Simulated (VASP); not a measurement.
# EuBe4 (Pm-3m) in VASP: further runs

The runs below take EuBe4 through single point, with PBE.

Everything below comes from runs of VASP 6.6.1. Logs are shortened: lines on timing, memory, paths and dates and some standing lists are left out, and cuts for length are marked.

### Step 1. The cell of the first run

The structure is cubic, space group Pm-3m (No. 221). Conventional cell: a = 5.038 Å, b = 5.038 Å, c = 5.038 Å, α = 90.00°, β = 90.00°, γ = 90.00°. Around Eu (site symmetry m-3m) lie 12 Be at 3.56 Å. Be (site symmetry 4/mmm) is surrounded by 2 Be at 2.52 Å. Be (site symmetry m-3m) has 6 Be at 2.52 Å as nearest neighbours.

The cell was built by a generator and needn't be a form met in nature.

### Step 2. Single point, PBE, collinear spin, typed start (random cell by space group and Wyckoff sites (Pm-3m, No. 221))

INCAR

```
PREC = Accurate ; ENCUT = 520
EDIFF = 1E-7 ; ISMEAR = 0
SIGMA = 0.1 ; LREAL = False
LASPH = True ; NELM = 150
ALGO = Fast ; ISIF = 2
LWAVE = False ; LCHARG = False
ISPIN = 2 ; MAGMOM = 7 0 0 0 0
LORBIT = 11 ; LMAXMIX = 6
GGA = PE ; NBANDS = 24
```

KPOINTS

```
regular mesh
0
Gamma
  4 4 4
```

POSCAR

```
EuBe4
1.0
    5.0383094300      0.0000000000      0.0000000000
    0.0000000000      5.0383094300      0.0000000000
    0.0000000000      0.0000000000      5.0383094300
Eu Be
1 4
Direct
    0.0000000000      0.0000000000      0.0000000000
    0.0000000000      0.5000000000      0.5000000000
    0.5000000000      0.0000000000      0.5000000000
    0.5000000000      0.5000000000      0.0000000000
    0.5000000000      0.5000000000      0.5000000000
```

Potentials or basis: VASP PAW PBE potentials, release 64 (Eu, Be).

The run is started by

```console
> cat potpaw_PBE.64/Eu/POTCAR potpaw_PBE.64/Be/POTCAR > POTCAR
> mpirun -np 1 vasp_std > vasp.out
```

OUTCAR:

```text
PREC = Accurate
   ENCUT = 520
   EDIFF = 1E-7
   ISMEAR = 0
   LREAL = False
   LASPH = True
   NELM = 150
   ISIF = 2
   ISPIN = 2
   LORBIT = 11
   GGA = PE

 ion  position               nearest neighbor table
   1  0.000  0.000  0.000-
   2  0.000  0.500  0.500-
   3  0.500  0.000  0.500-
   4  0.500  0.500  0.000-
   5  0.500  0.500  0.500-

  LATTYP: Found a simple cubic cell.
 ALAT       =     5.0383094300

  Lattice vectors:

 A1 = (   5.0383094300,   0.0000000000,   0.0000000000)
 A2 = (   0.0000000000,   5.0383094300,   0.0000000000)
 A3 = (   0.0000000000,   0.0000000000,   5.0383094300)

Analysis of symmetry for initial positions (statically):
=====================================================================
 Subroutine PRICEL returns:
 Original cell was already a primitive cell.

 Routine SETGRP: Setting up the symmetry group for a
 simple cubic supercell.

 Subroutine GETGRP returns: Found 48 space group operations
 (whereof 48 operations were pure point group operations)
 out of a pool of 48 trial point group operations.

The static configuration has the point symmetry O_h .

Analysis of symmetry for dynamics (positions and initial velocities):
=====================================================================
 Subroutine PRICEL returns:
 Original cell was already a primitive cell.

 Routine SETGRP: Setting up the symmetry group for a
 simple cubic supercell.

 Subroutine GETGRP returns: Found 48 space group operations
 (whereof 48 operations were pure point group operations)
 out of a pool of 48 trial point group operations.

The dynamic configuration has the point symmetry O_h .

Analysis of structural, dynamic, and magnetic symmetry:
=====================================================================
 Subroutine PRICEL returns:
 Original cell was already a primitive cell.

 Routine SETGRP: Setting up the symmetry group for a
 simple cubic supercell.

 Subroutine GETGRP returns: Found 48 space group operations
 (whereof 48 operations were pure point group operations)
 out of a pool of 48 trial point group operations.

The overall configuration has the point symmetry O_h .

 Subroutine INISYM returns: Found 48 space group operations
 (whereof 48 operations are pure point group operations),
 and found     1 'primitive' translations
[... 116 lines left out ...]
   LRPA    =     F    only Hartree local field effects (RPA)
 spin polarized calculation
 RMM-DIIS sequential band-by-band and
 Gauss-broadening in eV      SIGMA  =   0.10
  energy-cutoff  :      520.00
  volume of cell :      127.90
 maximum number of plane-waves:      3468
 NGX is ok and might be reduce to    40
   NGX = 19   NGY = 19   NGZ = 19

 number of electron      25.0000000 magnetization       7.3434088

 Free energy of the ion-electron system (eV)
  ---------------------------------------------------
  ext. energy  EPLUGINS =         0.00000000
  ---------------------------------------------------
  free energy    TOTEN  =       -20.87577366 eV

  energy without entropy =      -20.86515251  energy(sigma->0) =      -20.87046309

 E-fermi :   1.0791     XC(G=0):  -7.9936

 val. band max:        1.0304505907   @ k =   0.5000   0.2500   0.2500
 cond. band min:       1.1644618809   @ k =   0.5000   0.5000   0.0000
 fundamental gap:      0.1340112902
 Fermi energy:         1.0791287335

 spin component 1

 k-point     1 :       0.0000    0.0000    0.0000
  band No.  band energies     occupation
      1     -40.5062      1.00000
      2     -19.2444      1.00000
      3     -19.2444      1.00000
      4     -19.2444      1.00000
      5      -4.8441      1.00000
      6      -0.1184      1.00000
[... 259 lines left out ...]
     23       4.8676      0.00000
     24       4.8676      0.00000
 Fermi energy:         1.0791287335

 spin component 2

 k-point     1 :       0.0000    0.0000    0.0000
  band No.  band energies     occupation
      1     -37.3769      1.00000
      2     -16.9627      1.00000
      3     -16.9627      1.00000
      4     -16.9627      1.00000
      5      -4.7206      1.00000
      6      -0.0308      1.00000
[... 259 lines left out ...]
     23       5.6436      0.00000
     24       5.8371      0.00000

------------------------ aborting loop because EDIFF is reached ----------------------------------------

  FORCE on cell =-STRESS in cart. coord.  units (eV):
  Direction    XX          YY          ZZ          XY          YZ          ZX
  --------------------------------------------------------------------------------------
  -------------------------------------------------------------------------------------
  Total      -10.6312942    -10.6312942    -10.6312942      0.0000000     -0.0000000      0.0000000
  in kB     -133.1809809   -133.1809809   -133.1809809      0.0000000     -0.0000000      0.0000000
  external PRESSURE =    -133.1809809 kB  Pullay stress =       0.0000000 kB

 VOLUME and BASIS-vectors are now :
 -----------------------------------------------------------------------------
  energy-cutoff  :      520.00
  volume of cell :      127.90
      direct lattice vectors                 reciprocal lattice vectors
     5.038309430  0.000000000  0.000000000     0.198479274  0.000000000  0.000000000
     0.000000000  5.038309430  0.000000000     0.000000000  0.198479274  0.000000000
     0.000000000  0.000000000  5.038309430     0.000000000  0.000000000  0.198479274

 POSITION                                       TOTAL-FORCE (eV/Angst)
 -----------------------------------------------------------------------------------
      0.00000      0.00000      0.00000         0.000000      0.000000      0.000000
      0.00000      2.51915      2.51915         0.000000      0.000000      0.000000
      2.51915      0.00000      2.51915         0.000000      0.000000      0.000000
      2.51915      2.51915      0.00000         0.000000      0.000000      0.000000
      2.51915      2.51915      2.51915         0.000000      0.000000      0.000000
 -----------------------------------------------------------------------------------
    total drift:                               -0.000000      0.000000      0.000000

  FREE ENERGIE OF THE ION-ELECTRON SYSTEM (eV)
  ---------------------------------------------------
  free  energy   TOTEN  =       -20.8757736564 eV

  energy  without entropy=      -20.8651525138  energy(sigma->0) =      -20.87046309

 total charge

# of ion       s       p       d       f       tot
--------------------------------------------------
    1        2.033   5.735   0.206   6.686  14.661
    2        0.389   0.290   0.000   0.000   0.678
    3        0.389   0.290   0.000   0.000   0.678
    4        0.389   0.290   0.000   0.000   0.678
    5        0.333   0.439   0.000   0.000   0.771
--------------------------------------------------
tot          3.532   7.042   0.206   6.686  17.467

 magnetization (x)

# of ion       s       p       d       f       tot
--------------------------------------------------
    1       -0.012  -0.110   0.079   6.680   6.638
    2        0.004   0.018   0.000   0.000   0.022
    3        0.004   0.018   0.000   0.000   0.022
    4        0.004   0.018   0.000   0.000   0.022
    5       -0.003  -0.028   0.000   0.000  -0.032
--------------------------------------------------
tot         -0.003  -0.083   0.079   6.680   6.673
```

OSZICAR:

```text
N       E                     dE             d eps       ncg     rms          rms(c)
DAV:   1     0.138397044335E+03    0.13840E+03   -0.87703E+03  1232   0.302E+03
DAV:   2     0.978268820795E+01   -0.12861E+03   -0.11531E+03  1408   0.312E+02
DAV:   3    -0.156722196026E+02   -0.25455E+02   -0.24882E+02  1392   0.976E+01
[... 32 lines left out ...]
RMM:  36    -0.208757729366E+02   -0.27483E-06   -0.25649E-06  1384   0.233E-02    0.185E-02
RMM:  37    -0.208757731519E+02   -0.21535E-06   -0.19404E-06  1365   0.203E-02    0.180E-02
RMM:  38    -0.208757733199E+02   -0.16797E-06   -0.15247E-06  1336   0.184E-02    0.181E-02
RMM:  39    -0.208757734585E+02   -0.13865E-06   -0.11666E-06  1319   0.158E-02    0.144E-02
RMM:  40    -0.208757735766E+02   -0.11806E-06   -0.92483E-07  1272   0.142E-02    0.706E-03
RMM:  41    -0.208757736564E+02   -0.79820E-07   -0.70531E-07  1242   0.126E-02
   1 F= -.20875774E+02 E0= -.20870463E+02  d E =-.106211E-01  mag=     7.3434
```

stdout:

```text
POSCAR found type information on POSCAR EuBe
 POSCAR found :  2 types and       5 ions
 scaLAPACK will be used
 LDA part: xc-table for (Slater+PW92), standard interpolation
 POSCAR, INCAR and KPOINTS ok, starting setup
 FFT: planning ... GRIDC
 FFT: planning ... GRID_SOFT
 FFT: planning ... GRID
 WAVECAR not read
[... 101 lines left out ...]
WARNING in EDDRMM: call to ZHEGV failed, returncode =   8  4      1
WARNING in EDDRMM: call to ZHEGV failed, returncode =   8  4      4
WARNING in EDDRMM: call to ZHEGV failed, returncode =   8  4      2
WARNING in EDDRMM: call to ZHEGV failed, returncode =   8  4      2
WARNING in EDDRMM: call to ZHEGV failed, returncode =   8  4      3
WARNING in EDDRMM: call to ZHEGV failed, returncode =   8  4      2
WARNING in EDDRMM: call to ZHEGV failed, returncode =   8  4      3
WARNING in EDDRMM: call to ZHEGV failed, returncode =   8  4      4
WARNING in EDDRMM: call to ZHEGV failed, returncode =   8  4      1
WARNING in EDDRMM: call to ZHEGV fai
```

Wall time 3.2 min (1 thread of Intel Xeon Platinum 8488C (Sapphire Rapids), shared host); peak memory 0.32 GiB.

Results:

| Item | Value |
| --- | --- |
| Free energy | -20.8758 eV |
| Pressure | -13.3 GPa |
| Band gap on the k mesh | none (metal or under the smearing width) |
| Net moment | 7.34 μB per cell |
| Site moments | Eu +6.64; Be +0.02, -0.03 μB |
| Valence electrons inside the program's atomic spheres | Eu 14.66; Be 0.68, 0.77 |

Caveat: spin-orbit coupling is left out, which moves the levels of the heavy elements; without U or exact exchange the f levels are misplaced, which can close gaps and shift moments and volumes. The state reached can hang on the start; a lower one may exist.

### Step 3. Single point, PBE, collinear spin, typed start (random cell by space group and Wyckoff sites (Pm-3m, No. 221))

INCAR

```
SYSTEM = EuBe4
PREC = Accurate ; ENCUT = 520
EDIFF = 1E-7 ; ISMEAR = 0
SIGMA = 0.1 ; LREAL = .False.
LASPH = .True. ; NELM = 150
ALGO = Normal ; ISIF = 2
LWAVE = .False. ; LCHARG = .False.
ISPIN = 2 ; MAGMOM = 7.23 0 0 0 0
LORBIT = 11 ; LMAXMIX = 6
GGA = PE ; NBANDS = 24
```

KPOINTS

```
Automatic mesh
0
Gamma
  10 10 10
  0 0 0
```

POSCAR: that of step 2 with these lines changed.

```diff
@@ -2,5 +2,5 @@
 1.0
-    5.0383094300      0.0000000000      0.0000000000
-    0.0000000000      5.0383094300      0.0000000000
-    0.0000000000      0.0000000000      5.0383094300
+    4.0928300378      0.0000000000      0.0000000000
+    0.0000000000      4.0928300378      0.0000000000
+    0.0000000000      0.0000000000      4.0928300378
 Eu Be
```

Potentials or basis: VASP PAW PBE potentials, release 64 (Eu, Be).

The run is started by

```console
> cat potpaw_PBE.64/Eu/POTCAR potpaw_PBE.64/Be/POTCAR > POTCAR
> mpirun -np 1 vasp_std > vasp.out
```

Wall time 5.5 min (1 thread of Intel Xeon Platinum 8488C (Sapphire Rapids), shared host); peak memory 0.31 GiB.

It converged, with:

```yaml
Free_energy: -24.9290 eV
Pressure: 0.0 GPa
Band_gap_on_the_k_mesh: none (metal or under the smearing width)
Net_moment: 7.17 μB per cell
Site_moments: Eu +6.48; Be +0.04, -0.06 μB
Valence_electrons_inside_the_program's_atomic_spheres: Eu 14.78; Be 0.96, 1.26
```

Levels at points of the mesh, in eV from the Fermi level:
Spin up:
| k point | band 14 | band 15 | band 16 | band 17 | band 18 | band 19 |
| --- | --- | --- | --- | --- | --- | --- |
| (0.00, 0.00, 0.00) | -0.23 | -0.05 | -0.05 | -0.05 | 3.62 | 3.62 |
| (0.50, 0.00, 0.00) | -0.26 | -0.21 | -0.21 | 2.84 | 2.92 | 2.92 |
| (0.50, 0.50, 0.00) | -0.24 | -0.19 | 0.27 | 0.27 | 0.28 | 2.25 |
| (0.50, 0.50, 0.50) | -0.27 | -0.14 | -0.12 | -0.12 | -0.12 | 5.24 |
Spin down:
| k point | band 5 | band 6 | band 7 | band 8 | band 9 | band 10 | band 11 | band 12 | band 13 | band 14 |
| --- | --- | --- | --- | --- | --- | --- | --- | --- | --- | --- |
| (0.00, 0.00, 0.00) | -7.64 | -1.80 | -1.80 | -1.80 | -0.60 | -0.60 | 3.54 | 3.54 | 3.54 | 4.14 |
| (0.50, 0.00, 0.00) | -5.90 | -5.22 | -1.91 | -1.91 | 0.02 | 2.16 | 2.62 | 2.62 | 3.25 | 4.18 |
| (0.50, 0.50, 0.00) | -5.83 | -3.23 | -3.23 | -2.31 | -0.53 | 0.84 | 0.84 | 2.60 | 3.61 | 3.61 |
| (0.50, 0.50, 0.50) | -4.68 | -3.50 | -3.50 | -3.50 | -0.06 | -0.06 | -0.06 | 4.36 | 4.36 | 4.36 |

Caveat: spin-orbit coupling is left out, which moves the levels of the heavy elements; without U or exact exchange the f levels are misplaced, which can close gaps and shift moments and volumes.
